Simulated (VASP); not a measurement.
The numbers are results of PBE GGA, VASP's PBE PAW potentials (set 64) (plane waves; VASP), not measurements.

VASP ran on this input.

### POSCAR
```
PtAl2(111) slab
1
    4.2024604987     0.0000000000     0.0000000000
   -2.1012307521     3.6394375217    -0.0000000000
   -0.0000000000    -0.0000000000    25.3780887293
Al Pt
6 3
Direct
  0.6666670000   0.3333330000   0.3309910000
  0.3333330000   0.6666670000   0.4661980000
  0.0000000000   0.0000000000   0.3985950000
  0.0000000000   0.0000000000   0.6014050000
  0.6666670000   0.3333330000   0.5338020000
  0.3333330000   0.6666670000   0.6690090000
  0.3333330000   0.6666670000   0.3647930000
  0.0000000000   0.0000000000   0.5000000000
  0.6666670000   0.3333330000   0.6352070000
```

File KPOINTS:
```
Automatic mesh
0
Gamma
8 8 1
0 0 0
```

**INCAR**
```
# general
SYSTEM =PtAl2(111) slab
PREC   =Normal
ENCUT  =400
LREAL  =F
LASPH  =T

# electronic loop
EDIFF  =1E-5
NELM   =100
NELMIN =4
ALGO   =Normal
LMAXMIX=6

# smearing
ISMEAR =1
SIGMA  =0.1

# functional
GGA    =PE

# ions
IBRION =2
NSW    =50
ISIF   =2
EDIFFG =-0.03

# output
LWAVE  =T
LCHARG =F

# other
LDIPOL =T
IDIPOL =3
DIPOL  =0.5 0.5 0.5
```

POTCAR, in this order: Al Pt (PBE.64 set). Program: vasp_std.

What VASP printed:

**OSZICAR**
```
...
DAV:  11    -0.463571946281E+02    0.60095E-03   -0.21054E-03   725   0.353E-01    0.220E-01
DAV:  12    -0.463560916551E+02    0.11030E-02   -0.20797E-03   735   0.182E-01    0.636E-02
DAV:  13    -0.463562861246E+02   -0.19447E-03   -0.45224E-04   653   0.147E-01    0.346E-02
DAV:  14    -0.463566824332E+02   -0.39631E-03   -0.43273E-04   639   0.832E-02    0.193E-02
DAV:  15    -0.463569748211E+02   -0.29239E-03   -0.13423E-04   640   0.411E-02    0.116E-02
DAV:  16    -0.463571999005E+02   -0.22508E-03   -0.29224E-05   455   0.312E-02    0.688E-03
DAV:  17    -0.463572959196E+02   -0.96019E-04   -0.14188E-05   444   0.283E-02    0.380E-03
DAV:  18    -0.463573596094E+02   -0.63690E-04   -0.10039E-05   475   0.104E-02    0.255E-03
DAV:  19    -0.463573819254E+02   -0.22316E-04   -0.70093E-06   438   0.873E-03    0.156E-03
DAV:  20    -0.463574194008E+02   -0.37475E-04   -0.15504E-06   404   0.441E-03    0.985E-04
DAV:  21    -0.463574559002E+02   -0.36499E-04   -0.31188E-06   428   0.404E-03    0.615E-04
DAV:  22    -0.463574669913E+02   -0.11091E-04   -0.70433E-07   412   0.211E-03    0.266E-04
DAV:  23    -0.463574695474E+02   -0.25562E-05   -0.18758E-07   355   0.119E-03
   1 F= -.46357470E+02 E0= -.46354335E+02  d E =-.463575E+02
       N       E                     dE             d eps       ncg     rms          rms(c)
DAV:   1    -0.464059661921E+02   -0.48499E-01   -0.15128E+00   580   0.583E+00    0.260E-01
DAV:   2    -0.464072836505E+02   -0.13175E-02   -0.27569E-02   713   0.108E+00    0.144E-01
DAV:   3    -0.464069608831E+02    0.32277E-03   -0.26954E-03   656   0.379E-01    0.905E-02
DAV:   4    -0.464068597192E+02    0.10116E-03   -0.64357E-04   691   0.197E-01    0.298E-02
DAV:   5    -0.464068589507E+02    0.76848E-06   -0.11253E-04   743   0.708E-02    0.145E-02
DAV:   6    -0.464068608507E+02   -0.19000E-05   -0.15013E-05   421   0.245E-02
   2 F= -.46406861E+02 E0= -.46404655E+02  d E =-.493913E-01
       N       E                     dE             d eps       ncg     rms          rms(c)
DAV:   1    -0.464889764469E+02   -0.82117E-01   -0.13502E+01   580   0.175E+01    0.807E-01
DAV:   2    -0.464975502795E+02   -0.85738E-02   -0.26125E-01   726   0.349E+00    0.433E-01
DAV:   3    -0.464938141483E+02    0.37361E-02   -0.32372E-02   635   0.135E+00    0.273E-01
DAV:   4    -0.464929384321E+02    0.87572E-03   -0.66556E-03   706   0.538E-01    0.986E-02
DAV:   5    -0.464929239064E+02    0.14526E-04   -0.10969E-03   767   0.163E-01    0.518E-02
DAV:   6    -0.464929346891E+02   -0.10783E-04   -0.12411E-04   757   0.806E-02    0.232E-02
DAV:   7    -0.464929370279E+02   -0.23388E-05   -0.26515E-05   477   0.429E-02
   3 F= -.46492937E+02 E0= -.46491004E+02  d E =-.135467E+00
       N       E                     dE             d eps       ncg     rms          rms(c)
DAV:   1    -0.465028897187E+02   -0.99550E-02   -0.28324E+00   585   0.803E+00    0.372E-01
DAV:   2    -0.465045432427E+02   -0.16535E-02   -0.50706E-02   731   0.154E+00    0.201E-01
DAV:   3    -0.465038493832E+02    0.69386E-03   -0.62082E-03   656   0.547E-01    0.120E-01
DAV:   4    -0.465036713072E+02    0.17808E-03   -0.13910E-03   708   0.248E-01    0.426E-02
DAV:   5    -0.465036739110E+02   -0.26038E-05   -0.22256E-04   769   0.784E-02    0.219E-02
DAV:   6    -0.465036819587E+02   -0.80477E-05   -0.23085E-05   539   0.320E-02
   4 F= -.46503682E+02 E0= -.46503400E+02  d E =-.146212E+00
       N       E                     dE             d eps       ncg     rms          rms(c)
DAV:   1    -0.465321658663E+02   -0.28492E-01   -0.11644E+01   580   0.156E+01    0.466E-01
DAV:   2    -0.465456513551E+02   -0.13485E-01   -0.18413E-01   693   0.256E+00    0.278E-01
DAV:   3    -0.465446558199E+02    0.99554E-03   -0.83370E-03   753   0.559E-01    0.192E-01
DAV:   4    -0.465440653737E+02    0.59045E-03   -0.22093E-03   659   0.359E-01    0.616E-02
DAV:   5    -0.465440249148E+02    0.40459E-04   -0.78752E-04   672   0.201E-01    0.257E-02
DAV:   6    -0.465440120682E+02    0.12847E-04   -0.12538E-04   703   0.570E-02    0.152E-02
DAV:   7    -0.465440146981E+02   -0.26299E-05   -0.13084E-05   394   0.274E-02
   5 F= -.46544015E+02 E0= -.46546102E+02  d E =-.403327E-01
       N       E                     dE             d eps       ncg     rms          rms(c)
DAV:   1    -0.465469308374E+02   -0.29188E-02   -0.34129E+00   585   0.845E+00    0.247E-01
DAV:   2    -0.465512414190E+02   -0.43106E-02   -0.53296E-02   695   0.139E+00    0.152E-01
DAV:   3    -0.465509595684E+02    0.28185E-03   -0.27148E-03   745   0.337E-01    0.107E-01
DAV:   4    -0.465507789871E+02    0.18058E-03   -0.61936E-04   693   0.180E-01    0.352E-02
DAV:   5    -0.465507789154E+02    0.71681E-07   -0.22870E-04   712   0.900E-02    0.158E-02
DAV:   6    -0.465507731360E+02    0.57794E-05   -0.32299E-05   569   0.297E-02
   6 F= -.46550773E+02 E0= -.46553325E+02  d E =-.470912E-01
       N       E                     dE             d eps       ncg     rms          rms(c)
DAV:   1    -0.465597860128E+02   -0.90071E-02   -0.32092E+00   580   0.821E+00    0.197E-01
DAV:   2    -0.465636419995E+02   -0.38560E-02   -0.49666E-02   676   0.139E+00    0.154E-01
DAV:   3    -0.465632910489E+02    0.35095E-03   -0.29219E-03   722   0.293E-01    0.109E-01
DAV:   4    -0.465630178977E+02    0.27315E-03   -0.11842E-03   679   0.184E-01    0.284E-02
DAV:   5    -0.465630145012E+02    0.33964E-05   -0.93453E-05   727   0.674E-02
   7 F= -.46563015E+02 E0= -.46565452E+02  d E =-.122414E-01
       N       E                     dE             d eps       ncg     rms          rms(c)
DAV:   1    -0.465582039919E+02    0.48139E-02   -0.15314E+01   580   0.180E+01    0.448E-01
DAV:   2    -0.465763330529E+02   -0.18129E-01   -0.24419E-01   660   0.311E+00    0.336E-01
DAV:   3    -0.465742880042E+02    0.20450E-02   -0.17517E-02   717   0.762E-01    0.239E-01
DAV:   4    -0.465730120675E+02    0.12759E-02   -0.50073E-03   716   0.394E-01    0.855E-02
DAV:   5    -0.465729571974E+02    0.54870E-04   -0.61646E-04   789   0.155E-01    0.408E-02
DAV:   6    -0.465729607450E+02   -0.35477E-05   -0.78105E-05   730   0.434E-02
   8 F= -.46572961E+02 E0= -.46574290E+02  d E =-.221876E-01
       N       E                     dE             d eps       ncg     rms          rms(c)
DAV:   1    -0.465767611931E+02   -0.38040E-02   -0.29416E-01   590   0.288E+00    0.217E-01
DAV:   2    -0.465770305524E+02   -0.26936E-03   -0.94524E-03   697   0.495E-01    0.943E-02
DAV:   3    -0.465770289577E+02    0.15947E-05   -0.88998E-04   799   0.142E-01    0.586E-02
DAV:   4    -0.465770313114E+02   -0.23537E-05   -0.13870E-04   669   0.903E-02    0.239E-02
DAV:   5    -0.465770366055E+02   -0.52941E-05   -0.53813E-05   641   0.723E-02
   9 F= -.46577037E+02 E0= -.46577060E+02  d E =-.407586E-02
       N       E                     dE             d eps       ncg     rms          rms(c)
DAV:   1    -0.465773187678E+02   -0.28746E-03   -0.11673E-02   600   0.585E-01    0.452E-02
DAV:   2    -0.465773362008E+02   -0.17433E-04   -0.41289E-04   705   0.999E-02    0.181E-02
DAV:   3    -0.465773390349E+02   -0.28341E-05   -0.29600E-05   604   0.259E-02    0.105E-02
DAV:   4    -0.465773445917E+02   -0.55568E-05   -0.56896E-06   416   0.162E-02
  10 F= -.46577345E+02 E0= -.46577644E+02  d E =-.438385E-02
       N       E                     dE             d eps       ncg     rms          rms(c)
DAV:   1    -0.465785565609E+02   -0.12175E-02   -0.13867E-01   590   0.181E+00    0.900E-02
DAV:   2    -0.465787388898E+02   -0.18233E-03   -0.27408E-03   726   0.307E-01    0.452E-02
DAV:   3    -0.465787334754E+02    0.54143E-05   -0.13471E-04   741   0.630E-02    0.259E-02
DAV:   4    -0.465787343593E+02   -0.88384E-06   -0.31861E-05   525   0.293E-02
  11 F= -.46578734E+02 E0= -.46579056E+02  d E =-.138977E-02
```

**OUTCAR**
```
------------------------ aborting loop because EDIFF is reached ----------------------------------------
  FORCE on cell =-STRESS in cart. coord.  units (eV):
  Direction    XX          YY          ZZ          XY          YZ          ZX
  --------------------------------------------------------------------------------------
  Total        2.8473916      2.8473915     -0.2077841     -0.0000004      0.0000000      0.0000000
  in kB       11.7533307     11.7533305     -0.8576817     -0.0000016      0.0000000      0.0000000
  external PRESSURE =       7.5496598 kB  Pullay stress =       0.0000000 kB
  volume of cell :      388.15
      direct lattice vectors                 reciprocal lattice vectors
     4.202460499  0.000000000  0.000000000     0.237955836  0.137383900  0.000000000
    -2.101230752  3.639437522  0.000000000     0.000000000  0.274767734  0.000000000
     0.000000000  0.000000000 25.378088729     0.000000000  0.000000000  0.039404071
 POSITION                                       TOTAL-FORCE (eV/Angst)
 -----------------------------------------------------------------------------------
      2.10123      1.21314      8.69827         0.000000      0.000000      0.019966
     -0.00000      2.42629     11.84358         0.000000      0.000000     -0.013521
      0.00000      0.00000     10.10327         0.000000     -0.000000     -0.002935
      0.00000      0.00000     15.27482         0.000000      0.000000      0.002935
      2.10123      1.21314     13.53451         0.000000      0.000000      0.013521
     -0.00000      2.42629     16.67982         0.000000     -0.000000     -0.019966
     -0.00000      2.42629      9.30379        -0.000000      0.000000      0.006808
      0.00000      0.00000     12.68904         0.000000      0.000000     -0.000000
      2.10123      1.21314     16.07430        -0.000000     -0.000000     -0.006808
 -----------------------------------------------------------------------------------
    total drift:                                0.000000      0.000000      0.000000
  FREE ENERGIE OF THE ION-ELECTRON SYSTEM (eV)
  ---------------------------------------------------
  free  energy   TOTEN  =       -46.5787343593 eV

  energy  without entropy=      -46.5796998839  energy(sigma->0) =      -46.57905620

 reached required accuracy - stopping structural energy minimisation
```
(Selected blocks of OUTCAR.)

### CONTCAR
```
PtAl2(111) slab
   1.00000000000000
     4.2024604986999998    0.0000000000000000    0.0000000000000000
    -2.1012307521000002    3.6394375217000001    0.0000000000000000
     0.0000000000000000    0.0000000000000000   25.3780887292999999
  Al              Pt
     6     3
Direct
     0.6666669999999968    0.3333330000000032    0.3427472639501791
     0.3333330000000032    0.6666669999999968    0.4666852454655250
     0.0000000000000000    0.0000000000000000    0.3981099530368999
     0.0000000000000000    0.0000000000000000    0.6018900469631001
     0.6666669999999968    0.3333330000000032    0.5333147545344750
     0.3333330000000032    0.6666669999999968    0.6572527360498207
     0.3333330000000032    0.6666669999999968    0.3666070406640168
     0.0000000000000000    0.0000000000000000    0.5000000000000000
     0.6666669999999968    0.3333330000000032    0.6333929593359832
```

The cell is a thin slab with vacuum, built from PtAl2 (fluorite): (111) face.
